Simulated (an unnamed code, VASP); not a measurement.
# TePtS: VASP beside the unnamed code, part 2 of 3

Aim: how closely do two programs agree when they are given the same cell, functional and k mesh? The cell is taken from a series of runs on this material, whose earlier steps may have relaxed, scaled, displaced or heated it; both programs get it as it stands.

VASP 6.6.1 and the unnamed code.

So far: Set-up; the unnamed code: zone-centre phonons, PBE, pair 1.

### Step 3. VASP: zone-centre phonons, PBE, pair 1

Level of this step: PBE; plane waves and PAW (Pt, S, Te) (VASP).

The same cell, functional and mesh now go to VASP, with its own data sets.

Lines of VASP's logs that name or quote its potential files are left out.

INCAR

```
SYSTEM = TePtS
PREC = Accurate
ENCUT = 500
EDIFF = 1E-08
NELM = 120
ISMEAR = 0
SIGMA = 0.01
LREAL = .FALSE.
ALGO = Normal
GGA = PE
NBANDS = 17
LASPH = .TRUE.
LORBIT = 11
LWAVE = .FALSE.
LCHARG = .FALSE.
ISIF = 2
IBRION = 8
GGA_COMPAT = .FALSE.
EFERMI = MIDGAP
NELMDL = -8
KPAR = 2
```

POSCAR

```
TePtS
1.0
    3.9631262296      0.0000000000      0.0000000000
   -1.9815631148      3.4321679932      0.0000000000
    0.0000000000      0.0000000000     30.0000000000
Pt S Te
1 1 1
Direct
    0.0000000000      0.0000000000      0.3345624674
    0.3333333333      0.6666666667      0.3719517552
    0.6666666667      0.3333333333      0.2901524439
```

KPOINTS

```
Automatic mesh
0
Gamma
9 9 1
0 0 0
```

The projector-augmented-wave data sets are Pt, S and Te (PBE family, release 64).

Started as:

```
$ mpirun -np 2 vasp_std
```

Numbers of over 12 decimals in the logs are rounded to 6 here.

What it wrote:

```text
[banner, memory and clock lines left out]
running    2 mpi-ranks, on    1 nodes
 distrk:  each k-point on    1 cores,    2 groups
 distr:  one band on    1 cores,    1 groups

 POSCAR found type information on POSCAR PtS Te
 POSCAR found :  3 types and       3 ions
 LDA part: xc-table for (Slater+PW92), standard interpolation
 POSCAR, INCAR and KPOINTS ok, starting setup
 FFT: planning ... GRIDC
 FFT: planning ... GRID_SOFT
 FFT: planning ... GRID
 WAVECAR not read
 entering main loop
       N       E                     dE             d eps       ncg     rms          rms(c)
DAV:   1     0.168553375828E+03    0.16855E+03   -0.64480E+03   408   0.864E+02
DAV:   2     0.731732552707E+01   -0.16124E+03   -0.15209E+03   695   0.150E+02
DAV:   3    -0.146792559787E+02   -0.21997E+02   -0.21831E+02   545   0.690E+01
DAV:   4    -0.151287281207E+02   -0.44947E+00   -0.44844E+00   509   0.119E+01
DAV:   5    -0.151406408784E+02   -0.11913E-01   -0.11912E-01   638   0.196E+00
DAV:   6    -0.151407772379E+02   -0.13636E-03   -0.13636E-03   567   0.173E-01
DAV:   7    -0.151407793730E+02   -0.21351E-05   -0.21352E-05   638   0.225E-02
DAV:   8    -0.151407793986E+02   -0.25582E-07   -0.25667E-07   567   0.225E-03    0.123E+01
DAV:   9    -0.143272500842E+02    0.81353E+00   -0.58179E+00   560   0.217E+01    0.860E+00
DAV:  10    -0.141488635859E+02    0.17839E+00   -0.16675E+00   519   0.114E+01    0.353E+00
DAV:  11    -0.141051542796E+02    0.43709E-01   -0.14469E-01   564   0.302E+00    0.847E-01
DAV:  12    -0.140996802189E+02    0.54741E-02   -0.30249E-02   597   0.140E+00    0.401E-01
DAV:  13    -0.141001076536E+02   -0.42743E-03   -0.29846E-03   546   0.387E-01    0.128E-01
DAV:  14    -0.141002666218E+02   -0.15897E-03   -0.70431E-04   564   0.215E-01    0.471E-02
[...]
DAV:  25    -0.141007116199E+02   -0.14741E-05   -0.34439E-08   459   0.560E-04    0.471E-04
DAV:  26    -0.141007122209E+02   -0.60105E-06   -0.75556E-09   466   0.246E-04    0.525E-04
DAV:  27    -0.141007127717E+02   -0.55081E-06   -0.89563E-09   429   0.280E-04    0.164E-04
DAV:  28    -0.141007128617E+02   -0.89967E-07    0.93442E-12   484   0.935E-05    0.478E-05
DAV:  29    -0.141007129953E+02   -0.13356E-06   -0.49936E-10   401   0.886E-05    0.139E-04
DAV:  30    -0.141007130472E+02   -0.51902E-07    0.96168E-11   419   0.581E-05    0.122E-05
DAV:  31    -0.141007130612E+02   -0.14042E-07    0.29512E-10   421   0.246E-05    0.192E-05
DAV:  32    -0.141007130672E+02   -0.59317E-08    0.28847E-10   385   0.146E-05
   1 F= -.14100713E+02 E0= -.14100713E+02  d E =0.000000E+00
 Linear response reoptimize wavefunctions to high precision
DAV:   1    -0.141007130688E+02   -0.16507E-08    0.32259E-10   420   0.812E-06
DAV:   2    -0.141007130688E+02   -0.39108E-10    0.32485E-10   471   0.218E-06
 Linear response DOF=           6
 Linear response progress:
  Degree of freedom:   1/  6
       N       E                     dE             d eps       ncg     rms          rms(c)
RMM:   1    -0.255232648314E+00   -0.25523E+00   -0.25833E-01  2554   0.333E+00
RMM:   2    -0.249206202443E+00    0.60264E-02   -0.73848E-03  2135   0.523E-01    0.203E-01
RMM:   3    -0.249105732101E+00    0.10047E-03   -0.36807E-04  2121   0.123E-01    0.126E-01
RMM:   4    -0.249620295496E+00   -0.51456E-03   -0.61880E-04  2209   0.141E-01    0.208E-02
RMM:   5    -0.249570628686E+00    0.49667E-04   -0.37212E-05  2234   0.382E-02    0.973E-03
RMM:   6    -0.249561072709E+00    0.95560E-05   -0.11189E-05  2315   0.181E-02    0.230E-03
RMM:   7    -0.249551063354E+00    0.10009E-04   -0.16734E-06  2380   0.727E-03    0.145E-03
RMM:   8    -0.249539995636E+00    0.11068E-04   -0.26014E-07  2361   0.285E-03    0.350E-04
RMM:   9    -0.249540683030E+00   -0.68739E-06   -0.80794E-08  2467   0.707E-04    0.125E-04
RMM:  10    -0.249541312600E+00   -0.62957E-06   -0.38084E-09  2476   0.324E-04    0.354E-05
RMM:  11    -0.249541405032E+00   -0.92432E-07   -0.65801E-08  2515   0.126E-04    0.173E-05
RMM:  12    -0.249541402663E+00    0.23687E-08   -0.37676E-08  2527   0.741E-05    0.604E-06
 first order change of Fermi-energy  -0.30638E-03
 force on displaced ion       1 direction 1 : -10.225  -0.001   0.001
 Linear response progress:
  Degree of freedom:   2/  6
       N       E                     dE             d eps       ncg     rms          rms(c)
RMM:   1    -0.287751522306E+00   -0.28775E+00   -0.26100E-01   753   0.334E+00
RMM:   2    -0.282502791121E+00    0.52487E-02   -0.72646E-03   638   0.540E-01    0.222E-01
RMM:   3    -0.282262687902E+00    0.24010E-03   -0.68106E-04   653   0.158E-01    0.125E-01
RMM:   4    -0.282675506376E+00   -0.41282E-03   -0.83288E-04   688   0.159E-01    0.451E-02
RMM:   5    -0.282767990204E+00   -0.92484E-04   -0.78950E-05   693   0.515E-02    0.192E-02
RMM:   6    -0.282741775414E+00    0.26215E-04   -0.35519E-05   678   0.315E-02    0.527E-03
RMM:   7    -0.282727401729E+00    0.14374E-04   -0.14232E-06   711   0.757E-03    0.219E-03
RMM:   8    -0.282701578059E+00    0.25824E-04   -0.13521E-07   731   0.192E-03    0.647E-04
RMM:   9    -0.282699986558E+00    0.15915E-05   -0.19636E-08   735   0.638E-04    0.279E-04
RMM:  10    -0.282699379865E+00    0.60669E-06   -0.87487E-09   735   0.298E-04    0.156E-04
RMM:  11    -0.282698069373E+00    0.13105E-05   -0.10814E-08   730   0.308E-04    0.645E-05
[...]
RMM:   3    -0.100318024989E+00   -0.42281E-04   -0.12125E-04  2231   0.695E-02    0.709E-02
RMM:   4    -0.100447581686E+00   -0.12956E-03   -0.37358E-05  2320   0.370E-02    0.114E-02
RMM:   5    -0.100448185983E+00   -0.60430E-06   -0.15710E-06  2433   0.878E-03    0.442E-03
RMM:   6    -0.100433046264E+00    0.15140E-04   -0.50414E-07  2441   0.335E-03    0.104E-03
RMM:   7    -0.100438618035E+00   -0.55718E-05   -0.19717E-07  2444   0.106E-03    0.339E-04
RMM:   8    -0.100439202189E+00   -0.58415E-06   -0.54126E-08  2548   0.340E-04    0.124E-04
RMM:   9    -0.100439144354E+00    0.57834E-07    0.10909E-07  2501   0.161E-04    0.563E-05
RMM:  10    -0.100439023231E+00    0.12112E-06    0.86482E-08  2479   0.146E-04    0.136E-05
RMM:  11    -0.100439103491E+00   -0.80260E-07   -0.11465E-08  2626   0.815E-05    0.875E-06
RMM:  12    -0.100439135137E+00   -0.31646E-07    0.37693E-08  2549   0.733E-05    0.441E-06
RMM:  13    -0.100439144494E+00   -0.93578E-08    0.14976E-08  2585   0.709E-05    0.104E-06
 first order change of Fermi-energy   0.19331E-03
 force on displaced ion       2 direction 1 :  -4.575  -0.000   0.002
 Linear response progress:
  Degree of freedom:   4/  6
       N       E                     dE             d eps       ncg     rms          rms(c)
RMM:   1    -0.133672315323E+00   -0.13367E+00    0.86839E-03   933   0.188E+00
RMM:   2    -0.132099685085E+00    0.15726E-02   -0.23858E-03   669   0.290E-01    0.182E-01
RMM:   3    -0.131978391423E+00    0.12129E-03   -0.19781E-04   669   0.726E-02    0.111E-01
RMM:   4    -0.131967066828E+00    0.11325E-04   -0.51945E-05   721   0.439E-02    0.181E-02
RMM:   5    -0.131996839834E+00   -0.29773E-04   -0.21505E-05   715   0.242E-02    0.115E-02
RMM:   6    -0.132003921293E+00   -0.70815E-05   -0.18672E-06   708   0.723E-03    0.416E-03
RMM:   7    -0.132009540280E+00   -0.56190E-05   -0.41077E-07   720   0.335E-03    0.110E-03
RMM:   8    -0.132007816803E+00    0.17235E-05   -0.37426E-08   730   0.111E-03    0.681E-04
RMM:   9    -0.132006055003E+00    0.17618E-05   -0.18063E-08   721   0.641E-04    0.226E-04
RMM:  10    -0.132007276827E+00   -0.12218E-05    0.18214E-08   724   0.265E-04    0.925E-05
RMM:  11    -0.132008301779E+00   -0.10250E-05    0.86034E-08   730   0.210E-04    0.374E-05
RMM:  12    -0.132008508340E+00   -0.20656E-06    0.23173E-07   751   0.167E-04    0.286E-05
RMM:  13    -0.132009196598E+00   -0.68826E-06   -0.15968E-07   760   0.222E-04    0.239E-05
RMM:  14    -0.132009239966E+00   -0.43367E-07    0.29229E-08   778   0.126E-04    0.150E-05
RMM:  15    -0.132009382480E+00   -0.14251E-06   -0.13039E-07   786   0.123E-04    0.464E-06
RMM:  16    -0.132009379279E+00    0.32014E-08   -0.12381E-07   776   0.106E-04    0.671E-06
RMM:  17    -0.132009386776E+00   -0.74972E-08   -0.16146E-07   769   0.104E-04    0.372E-06
RMM:  18    -0.132009393346E+00   -0.65706E-08   -0.15088E-07   761   0.997E-05    0.148E-06
RMM:  19    -0.132009392888E+00    0.45825E-09   -0.10094E-07   736   0.953E-05    0.106E-06
RMM:  20    -0.132009397591E+00   -0.47027E-08   -0.12634E-07   743   0.953E-05    0.398E-07
RMM:  21    -0.132009397998E+00   -0.40710E-09   -0.10721E-07   696   0.944E-05    0.277E-07
RMM:  22    -0.132009399059E+00   -0.10612E-08   -0.12938E-07   718   0.944E-05    0.158E-07
RMM:  23    -0.132009398561E+00    0.49859E-09   -0.13073E-07   669   0.941E-05    0.143E-07
RMM:  24    -0.132009398678E+00   -0.11699E-09   -0.12771E-07   651   0.941E-05    0.451E-08
 first order change of Fermi-energy  -0.64622E+00
 force on displaced ion       2 direction 3 :   0.000  -0.000  -7.330
 Linear response progress:
  Degree of freedom:   5/  6
       N       E                     dE             d eps       ncg     rms          rms(c)
RMM:   1    -0.417175494887E-01   -0.41718E-01    0.33850E-02  3458   0.105E+00
RMM:   2    -0.414319598383E-01    0.28559E-03   -0.18439E-03  2357   0.223E-01    0.925E-02
RMM:   3    -0.413568588069E-01    0.75101E-04   -0.91831E-05  2278   0.567E-02    0.601E-02
RMM:   4    -0.412888843545E-01    0.67974E-04   -0.29067E-05  2392   0.341E-02    0.805E-03
RMM:   5    -0.412800077434E-01    0.88766E-05   -0.11696E-06  2449   0.728E-03    0.459E-03
RMM:   6    -0.412738295892E-01    0.61782E-05   -0.21453E-07  2455   0.301E-03    0.133E-03
RMM:   7    -0.412733661226E-01    0.46347E-06   -0.64183E-08  2487   0.785E-04    0.624E-04
RMM:   8    -0.412732498061E-01    0.11632E-06   -0.48419E-08  2520   0.330E-04    0.223E-04
RMM:   9    -0.412732153975E-01    0.34409E-07   -0.23540E-09  2529   0.122E-04    0.107E-04
RMM:  10    -0.412732121886E-01    0.32089E-08   -0.20251E-08  2468   0.871E-05    0.119E-05
 first order change of Fermi-energy   0.20147E-03
 force on displaced ion       3 direction 1 :  -7.808  -0.000  -0.000
 Linear response progress:
  Degree of freedom:   6/  6
       N       E                     dE             d eps       ncg     rms          rms(c)
RMM:   1    -0.753740689427E-01   -0.75374E-01    0.25949E-02   938   0.102E+00
RMM:   2    -0.746634261630E-01    0.71064E-03   -0.13253E-03   667   0.207E-01    0.138E-01
RMM:   3    -0.744431952862E-01    0.22023E-03   -0.13344E-04   716   0.599E-02    0.950E-02
RMM:   4    -0.742685435852E-01    0.17465E-03   -0.12241E-04   733   0.566E-02    0.200E-02
RMM:   5    -0.742938397509E-01   -0.25296E-04   -0.14434E-05   726   0.229E-02    0.143E-02
RMM:   6    -0.743083051341E-01   -0.14465E-04   -0.35215E-06   729   0.875E-03    0.453E-03
RMM:   7    -0.743144764912E-01   -0.61714E-05   -0.33178E-07   733   0.368E-03    0.220E-03
RMM:   8    -0.743140802556E-01    0.39624E-06   -0.17999E-07   736   0.220E-03    0.131E-03
RMM:   9    -0.743166652837E-01   -0.25850E-05   -0.24719E-08   745   0.581E-04    0.711E-04
RMM:  10    -0.743184501898E-01   -0.17849E-05   -0.12571E-08   743   0.362E-04    0.435E-04
RMM:  11    -0.743226221110E-01   -0.41719E-05   -0.52497E-08   751   0.664E-04    0.181E-04
RMM:  12    -0.743237714535E-01   -0.11493E-05   -0.23019E-07   769   0.314E-04    0.199E-04
RMM:  13    -0.743248577327E-01   -0.10863E-05   -0.50552E-07   770   0.311E-04    0.641E-05
RMM:  14    -0.743249249584E-01   -0.67226E-07    0.22882E-08   782   0.130E-04    0.368E-05
RMM:  15    -0.743249805897E-01   -0.55631E-07   -0.15953E-07   799   0.127E-04    0.154E-05
RMM:  16    -0.743249840347E-01   -0.34450E-08   -0.87432E-08   808   0.959E-05    0.245E-05
 first order change of Fermi-energy   0.73889E+00
 force on displaced ion       3 direction 3 :  -0.000  -0.000  -9.128
 Linear response finished
```

From OUTCAR (step 3):

```text
ion  position               nearest neighbor table
   1  0.000  0.000  0.335-   2 2.55   2 2.55   2 2.55   3 2.65   3 2.65   3 2.65
   2  0.333  0.667  0.372-   1 2.55   1 2.55   1 2.55
   3  0.667  0.333  0.290-   1 2.65   1 2.65   1 2.65

  LATTYP: Found a hexagonal cell.
 ALAT       =     3.9631262296
 C/A-ratio  =     7.5697815971

 Subroutine GETGRP returns: Found  6 space group operations
 (whereof  6 operations were pure point group operations)

The static configuration has the point symmetry C_3v.

 Found     12 irreducible k-points:

   k-points           NKPTS =     12   k-points in BZ     NKDIM =     12   number of bands    NBANDS=     17

   dimension x,y,z NGX =    30 NGY =   30 NGZ =  224
   dimension x,y,z NGXF=    60 NGYF=   60 NGZF=  448

   ENCUT  =  500.0 eV  36.75 Ry    6.06 a.u.   7.23  7.23 54.70*2*pi/ulx,y,z

   NELECT =      22.0000    total number of electrons

 k-points in reciprocal lattice and weights: Automatic mesh
   0.00000000  0.00000000  0.00000000       0.012
   0.11111111  0.00000000  0.00000000       0.074
   0.22222222  0.00000000  0.00000000       0.074
   0.33333333  0.00000000  0.00000000       0.074
   0.44444444  0.00000000  0.00000000       0.074
   0.11111111  0.11111111  0.00000000       0.074
   0.22222222  0.11111111  0.00000000       0.148
   0.33333333  0.11111111  0.00000000       0.148
   0.44444444  0.11111111  0.00000000       0.074
   0.22222222  0.22222222  0.00000000       0.074
   0.33333333  0.22222222  0.00000000       0.148
   0.33333333  0.33333333  0.00000000       0.025

 average (electrostatic) potential at core
       1 -77.7501       2 -94.8427       3 -98.1061

  Total       -2.5954655     -2.5954655     -0.0817744     -0.0000000     -0.0000000      0.0000000
  in kB      -10.1905623    -10.1905623     -0.3210702     -0.0000000     -0.0000000      0.0000000
  external PRESSURE =      -6.9007316 kB  Pullay stress =       0.0000000 kB

  energy-cutoff  :      500.00
  volume of cell :      408.06
      direct lattice vectors                 reciprocal lattice vectors
     3.963126230  0.000000000  0.000000000     0.252326053  0.145680515  0.000000000
    -1.981563115  3.432167993  0.000000000     0.000000000  0.291361030  0.000000000
     0.000000000  0.000000000 30.000000000     0.000000000  0.000000000  0.033333333

 POSITION                                       TOTAL-FORCE (eV/Angst)
 -----------------------------------------------------------------------------------
      0.00000      0.00000     10.03687         0.000000      0.000000      0.003942
     -0.00000      2.28811     11.15855         0.000000      0.000000     -0.025298
      1.98156      1.14406      8.70457        -0.000000     -0.000000      0.021357
 -----------------------------------------------------------------------------------
    total drift:                               -0.000000     -0.000000     -0.000611

 Eigenvectors and eigenvalues of the dynamical matrix
 ----------------------------------------------------

   1 f  =    7.964246 THz    50.040834 2PiTHz  265.658656 cm-1    32.937461 meV
             X         Y         Z           dx          dy          dz
      0.000000  0.000000 10.036874    -0.000000    0.000000   -0.375566
     -0.000000  2.288112 11.158553    -0.000000   -0.000000    0.926796
      1.981563  1.144056  8.704573     0.000000    0.000000    0.000158

   2 f  =    6.266925 THz    39.376254 2PiTHz  209.042131 cm-1    25.917909 meV
             X         Y         Z           dx          dy          dz
      0.000000  0.000000 10.036874    -0.380078    0.000001   -0.000000
     -0.000000  2.288112 11.158553     0.924929   -0.000003    0.000000
      1.981563  1.144056  8.704573     0.006821   -0.000000   -0.000000

   3 f  =    6.266925 THz    39.376254 2PiTHz  209.042131 cm-1    25.917909 meV
             X         Y         Z           dx          dy          dz
      0.000000  0.000000 10.036874    -0.000001   -0.380078   -0.000000
     -0.000000  2.288112 11.158553     0.000003    0.924929    0.000000
      1.981563  1.144056  8.704573     0.000000    0.006821   -0.000000

   4 f  =    5.225518 THz    32.832901 2PiTHz  174.304535 cm-1    21.610998 meV
             X         Y         Z           dx          dy          dz
      0.000000  0.000000 10.036874    -0.000000   -0.000000    0.555819
     -0.000000  2.288112 11.158553    -0.000000   -0.000000    0.225371
      1.981563  1.144056  8.704573     0.000000    0.000000   -0.800171

   5 f  =    4.833058 THz    30.367000 2PiTHz  161.213465 cm-1    19.987913 meV
             X         Y         Z           dx          dy          dz
      0.000000  0.000000 10.036874    -0.552748   -0.000005    0.000000
     -0.000000  2.288112 11.158553    -0.233039   -0.000002   -0.000000
      1.981563  1.144056  8.704573     0.800101    0.000007    0.000000

   6 f  =    4.833058 THz    30.367000 2PiTHz  161.213465 cm-1    19.987913 meV
             X         Y         Z           dx          dy          dz
      0.000000  0.000000 10.036874    -0.000005    0.552748    0.000000
     -0.000000  2.288112 11.158553    -0.000002    0.233039    0.000000
      1.981563  1.144056  8.704573     0.000007   -0.800101   -0.000000

   7 f/i=    0.001852 THz     0.011637 2PiTHz    0.061778 cm-1     0.007660 meV
             X         Y         Z           dx          dy          dz
      0.000000  0.000000 10.036874    -0.000000   -0.000000   -0.741630
     -0.000000  2.288112 11.158553    -0.000000   -0.000000   -0.300429
      1.981563  1.144056  8.704573    -0.000000   -0.000000   -0.599772

   8 f/i=    0.002076 THz     0.013045 2PiTHz    0.069256 cm-1     0.008587 meV
             X         Y         Z           dx          dy          dz
      0.000000  0.000000 10.036874    -0.047422   -0.740109    0.000000
     -0.000000  2.288112 11.158553    -0.019204   -0.299716    0.000000
      1.981563  1.144056  8.704573    -0.038355   -0.598598    0.000000

   9 f/i=    0.002076 THz     0.013045 2PiTHz    0.069256 cm-1     0.008587 meV
             X         Y         Z           dx          dy          dz
      0.000000  0.000000 10.036874     0.740109   -0.047422    0.000000
     -0.000000  2.288112 11.158553     0.299716   -0.019204    0.000000
      1.981563  1.144056  8.704573     0.598598   -0.038355    0.000000

 ELASTIC MODULI CONTR FROM IONIC RELAXATION (kBar)
 Direction    XX          YY          ZZ          XY          YZ          ZX
 --------------------------------------------------------------------------------
 XX        -113.9588    -68.1950   -102.0620     -0.0000     39.0112      0.0000
 YY         -68.1950   -113.9588   -102.0620      0.0000    -39.0112      0.0000
 ZZ        -102.0620   -102.0620   -115.3160     -0.0000     -0.0000      0.0000
 XY          -0.0000      0.0000     -0.0000    -22.8819      0.0000     35.5775
 YZ          39.0112    -39.0112     -0.0000      0.0000    -96.1425     -0.0000
 ZX           0.0000      0.0000      0.0000     35.5775     -0.0000    -76.1762
 --------------------------------------------------------------------------------
```

### Step 4. Differences

Known differences besides the potentials themselves: fixed occupations in the unnamed code, narrow Gaussian smearing in VASP; the unnamed code cuts the interaction across the vacuum, VASP repeats the sheet without a dipole correction; the data sets hold 40 valence electrons in the unnamed code (on its PAW soft_1 files) and 22 in VASP; the cutoff is 420 eV in the unnamed code and 500 eV in VASP. Total energies have different zeros and are not compared.

Compared:

```tsv
quantity	unnamed code	VASP	difference
optical mode 1 to 2 (cm⁻¹)	161.7	161.2	+0.28 %
optical mode 3 (cm⁻¹)	174.1	174.3	-0.11 %
optical mode 4 to 5 (cm⁻¹)	210.1	209.0	+0.49 %
optical mode 6 (cm⁻¹)	265.7	265.7	+0.02 %
```

Modes are paired by rising frequency, not by their patterns, so a pair may set unlike modes beside each other; they are those without the splitting of longitudinal modes. Where the cell holds vacuum, a pressure given here is an average over it and none of the material.

[end of part 2 of 3]

[Lines on the potential files, build, host, timing and source positions are cut from VASP's logs without a mark.]

[Logs are printed without paths, hosts, clocks, repeated set-up lines and the standing remarks that a program may print on its own settings, such as how far it seeks lower states.]

[Hosts, paths, dates, database ids (printed as entryN), source tags and the programs' standing remarks are cut or masked in the printed files.]

[VASP runs that did not converge can be left out without a line of their own.]
